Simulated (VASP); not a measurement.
Consider the following.

```
CsHgF3
1.0
    4.59545     0.00000     0.00000
    0.00000     4.59545     0.00000
    0.00000     0.00000     4.59545
Cs Hg F
1 1 3
Direct
  0.00000   0.00000   0.00000
  0.50000   0.50000   0.50000
  0.00000   0.50000   0.50000
  0.50000   0.00000   0.50000
  0.50000   0.50000   0.00000
```

Computed with PBE GGA, VASP's PBE PAW potentials (set 64) (plane waves; VASP). Numerical set-up: 520 eV cut-off, 5×5×5 Γ-centred mesh, Gaussian smearing of 0.10 eV, potentials Cs_sv Hg F.

### Question
What does the run give for the energy per atom (σ→0), pressure?

### Answer

```
Quantity                       Result
---------------------  --------------
energy per atom (σ→0)  -3.267 eV/atom
pressure                     2.80 GPa
```

The absolute energy has meaning only against runs of the same code, potentials and settings.

The structure comes from a computed database's CsHgF3 entry (Pm-3m); how it stands against other phases isn't given here. The cell was not relaxed at this level. The run is one of a series of settings (SIGMA = 0.1 against the base run), some of them coarse on purpose.
